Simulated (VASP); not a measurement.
Computed with optB86b-vdW, VASP's PBE PAW potentials (set 64) (plane waves; VASP).

VASP input:

### POSCAR
```
IrO2
1
    4.5113114047     0.0000000000     0.0000000000
    0.0000000000     4.5113114047     0.0000000000
    0.0000000000     0.0000000000     3.1877245677
Ir O
2 4
Direct
  0.0000000000   0.0000000000   0.0000000000
  0.5000000000   0.5000000000   0.5000000000
  0.3087027517   0.3087027517   0.0000000000
  0.8087027517   0.1912972483   0.5000000000
  0.1912972483   0.8087027517   0.5000000000
  0.6912972483   0.6912972483   0.0000000000
```

KPOINTS:
```
Automatic mesh
0
Gamma
8 8 11
0 0 0
```

**INCAR**
```
LEFG=.True.
LWAVE=.False.
ALGO=Normal   # blocked Davidson
LORBIT=11
LCHARG=.True.
ISMEAR=-5   # tetrahedra, Bloechl
LMAXMIX=6
LUSE_VDW=.True.
PARAM2=1.0
NELM=100
SYSTEM=IrO2
PARAM1=0.1234
ENCUT=520
LREAL=.False.
LASPH=.True.   # aspherical one-centre terms
AGGAC=0.0
GGA=MK
ISIF=2   # forces and stress, cell fixed
NEDOS=601
EDIFF=1E-7   # SCF stop (eV)
PREC=Accurate
```

POTCAR, in this order: Ir O (PBE.64 set). Program: vasp_std.

The run wrote:

### OUTCAR
```
 ion  position               nearest neighbor table
   1  0.000  0.000  0.000-   3 1.97   6 1.97   5 2.01   4 2.01   4 2.01   5 2.01
   2  0.500  0.500  0.500-   4 1.97   5 1.97   3 2.01   6 2.01   3 2.01   6 2.01
   3  0.309  0.309  0.000-   1 1.97   2 2.01   2 2.01
   4  0.809  0.191  0.500-   2 1.97   1 2.01   1 2.01
   5  0.191  0.809  0.500-   2 1.97   1 2.01   1 2.01
   6  0.691  0.691  0.000-   1 1.97   2 2.01   2 2.01
  LATTYP: Found a simple tetragonal cell.
 ALAT       =     4.5113114047
 C/A-ratio  =     0.7066070776
 Subroutine PRICEL returns:
 Original cell was already a primitive cell.
 Subroutine GETGRP returns: Found 16 space group operations
The static configuration has the point symmetry D_2h.
 The point group associated with its full space group is D_4h.
The dynamic configuration has the point symmetry D_2h.
 Subroutine INISYM returns: Found 16 space group operations
 Subroutine IBZKPT returns following result:
 Found     90 irreducible k-points:

 Following reciprocal coordinates:
            Coordinates               Weight
  0.000000  0.000000  0.000000      1.000000
  0.125000  0.000000  0.000000      4.000000
  0.250000  0.000000  0.000000      4.000000
  0.375000  0.000000  0.000000      4.000000
  0.500000  0.000000  0.000000      2.000000
  0.125000  0.125000  0.000000      4.000000
  0.250000  0.125000  0.000000      8.000000
  0.375000  0.125000  0.000000      8.000000
  0.500000  0.125000  0.000000      4.000000
  0.250000  0.250000  0.000000      4.000000
  0.375000  0.250000  0.000000      8.000000
  0.500000  0.250000  0.000000      4.000000
  0.375000  0.375000  0.000000      4.000000
  0.500000  0.375000  0.000000      4.000000
  0.500000  0.500000  0.000000      1.000000
  0.000000  0.000000  0.090909      2.000000
  0.125000  0.000000  0.090909      8.000000
  0.250000  0.000000  0.090909      8.000000
...
```

### OSZICAR
```
       N       E                     dE             d eps       ncg     rms          rms(c)
DAV:   1     0.489072116674E+03    0.48907E+03   -0.21719E+04  4508   0.167E+03
DAV:   2     0.207887403896E+02   -0.46828E+03   -0.45869E+03  4634   0.478E+02
DAV:   3    -0.371473529792E+02   -0.57936E+02   -0.56590E+02  6636   0.162E+02
DAV:   4    -0.395196257348E+02   -0.23723E+01   -0.23509E+01  5511   0.320E+01
DAV:   5    -0.395919388929E+02   -0.72313E-01   -0.72104E-01  6017   0.571E+00    0.483E+01
DAV:   6    -0.324582273591E+02    0.71337E+01   -0.52839E+01  6772   0.638E+01    0.225E+01
DAV:   7    -0.317069748793E+02    0.75125E+00   -0.67081E+00  6851   0.307E+01    0.146E+01
DAV:   8    -0.315921135507E+02    0.11486E+00   -0.66874E-01  7145   0.904E+00    0.102E+00
DAV:   9    -0.315883774653E+02    0.37361E-02   -0.30549E-02  5535   0.135E+00    0.515E-01
DAV:  10    -0.315862070735E+02    0.21704E-02   -0.75853E-03  6219   0.104E+00    0.139E-01
DAV:  11    -0.315861063140E+02    0.10076E-03   -0.12514E-03  5431   0.248E-01    0.480E-02
DAV:  12    -0.315861089768E+02   -0.26628E-05   -0.64001E-05  6355   0.110E-01    0.321E-02
DAV:  13    -0.315861090228E+02   -0.45991E-07   -0.14329E-05  5582   0.295E-02    0.422E-03
DAV:  14    -0.315861088488E+02    0.17397E-06   -0.44657E-07  5570   0.526E-03    0.240E-03
DAV:  15    -0.315861088651E+02   -0.16318E-07   -0.95310E-08  3249   0.415E-03
   1 F= -.31586109E+02 E0= -.31586109E+02  d E =0.000000E+00
```

OUTCAR:
```
------------------------ aborting loop because EDIFF is reached ----------------------------------------
  FORCE on cell =-STRESS in cart. coord.  units (eV):
  Direction    XX          YY          ZZ          XY          YZ          ZX
  --------------------------------------------------------------------------------------
  Total        0.0201685      0.0201685      0.0397695      0.0000000      0.0000000      0.0000000
  in kB        0.4980795      0.4980795      0.9821431      0.0000000      0.0000000      0.0000000
  external PRESSURE =       0.6594340 kB  Pullay stress =       0.0000000 kB
  volume of cell :       64.88
      direct lattice vectors                 reciprocal lattice vectors
     4.511311405  0.000000000  0.000000000     0.221665035  0.000000000  0.000000000
     0.000000000  4.511311405  0.000000000     0.000000000  0.221665035  0.000000000
     0.000000000  0.000000000  3.187724568     0.000000000  0.000000000  0.313703389
  FREE ENERGIE OF THE ION-ELECTRON SYSTEM (eV)
  ---------------------------------------------------
  free  energy   TOTEN  =       -31.5861088651 eV

  energy  without entropy=      -31.5861088651  energy(sigma->0) =      -31.58610887

 total charge

# of ion       s       p       d       tot
------------------------------------------
    1        0.612   0.806   6.848   8.266
    2        0.612   0.806   6.848   8.266
    3        1.549   3.445   0.000   4.994
    4        1.549   3.445   0.000   4.994
    5        1.549   3.445   0.000   4.994
    6        1.549   3.445   0.000   4.994
--------------------------------------------------
tot          7.421  15.391  13.696  36.508

 Electric field gradients after diagonalization (V/A^2)
 (convention: |V_zz| > |V_xx| > |V_yy|)
----------------------------------------------------------------------
 ion       V_xx      V_yy      V_zz     asymmetry (V_yy - V_xx)/ V_zz
----------------------------------------------------------------------
   1    -180.716   -23.447   204.163       0.770
   2    -180.716   -23.447   204.163       0.770
   3      55.720    41.650   -97.370       0.145
   4      55.720    41.650   -97.370       0.145
   5      55.720    41.650   -97.370       0.145
   6      55.720    41.650   -97.370       0.145
```
(Selected blocks of OUTCAR.)

OUTCAR:
```
 val. band max:        5.9133474380   @ k =   0.5000   0.3750   0.0909

 cond. band min:       5.8110372523   @ k =   0.5000   0.1250   0.2727


 Fermi energy:         5.8552266993

 k-point     1 :       0.0000    0.0000    0.0000
  band No.  band energies     occupation
      1     -15.1411      2.00000
      2     -13.9424      2.00000
      3     -12.8965      2.00000
      4     -12.8965      2.00000
      5      -3.7965      2.00000
      6      -3.5526      2.00000
      7      -1.9705      2.00000
      8      -1.9705      2.00000
      9      -1.8789      2.00000
     10       0.7718      2.00000
     11       1.0775      2.00000
     12       1.0775      2.00000
     13       2.3574      2.00000
     14       3.0366      2.00000
     15       3.0366      2.00000
     16       3.3223      2.00000
     17       3.4650      2.00000
     18       3.4650      2.00000
     19       3.5505      2.00000
     20       3.6230      2.00000
     21       3.7146      2.00000
     22       6.5844      0.00000
     23       7.0688      0.00000
     24       9.9349      0.00000
     25      10.0262      0.00000

 k-point     2 :       0.1250    0.0000    0.0000
  band No.  band energies     occupation
      1     -15.0806      2.00000
      2     -13.9348      2.00000
      3     -12.9766      2.00000
      4     -12.9324      2.00000
      5      -3.6391      2.00000
      6      -3.4338      2.00000
      7      -1.9575      2.00000
      8      -1.9498      2.00000
      9      -1.7737      2.00000
     10       0.7121      2.00000
     11       0.8121      2.00000
     12       0.8812      2.00000
     13       2.0486      2.00000
     14       2.5159      2.00000
     15       2.8039      2.00000
     16       3.5187      2.00000
     17       3.5525      2.00000
     18       3.6094      2.00000
     19       3.7625      2.00000
     20       3.8933      2.00000
     21       3.9386      2.00000
     22       6.8400      0.00000
     23       6.9651      0.00000
...
```

For a metal the tetrahedron method with Blöchl corrections gives inexact stress and forces. Unless said otherwise, spin-orbit coupling is left out, though it shifts the bands of the heavy elements here.

The compound is IrO2 in the rutile structure. It was relaxed first.
